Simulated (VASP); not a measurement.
Given:

```yaml
crystal:
  lattice:
    - [0.00000, 1.72685, 1.72685]
    - [1.72685, 0.00000, 1.72685]
    - [1.72685, 1.72685, 0.00000]
  atoms:
    - { symbol: Mn, position: [0.00000, 0.00000, 0.00000] }
```

The numbers are results of PBEsol GGA, VASP's PBE PAW potentials (set 64) (plane waves; VASP), not measurements. Settings: 400 eV cut-off, Gaussian smearing of 0.050 eV, potentials Mn_pv.

Problem. Give the energies of bands 4 to 9 at the high-symmetry points, in eV from the Fermi level.

Solution. 
```json
[
 {"band": "4", "Γ": "-8.53", "X": "-5.03", "U": "-4.01", "L": "-4.78", "W": "-3.75"},
 {"band": "5", "Γ": "-1.23", "X": "-4.17", "U": "-3.37", "L": "-1.36", "W": "-2.32"},
 {"band": "6", "Γ": "-1.23", "X": "1.76", "U": "-0.82", "L": "-1.36", "W": "-2.32"},
 {"band": "7", "Γ": "-1.23", "X": "2.16", "U": "0.75", "L": "0.53", "W": "0.34"},
 {"band": "8", "Γ": "0.56", "X": "2.16", "U": "1.70", "L": "1.82", "W": "2.16"},
 {"band": "9", "Γ": "0.56", "X": "3.68", "U": "8.25", "L": "1.82", "W": "10.29"}
]
```

It has no gap at this level: it comes out as a metal or semimetal.

The structure was generated: Mn was put into the fcc type (Fm-3m), which need not be its known phase. It was relaxed first, which changed the volume by -10 %. The run is not spin-polarised, so no magnetic state was tried.
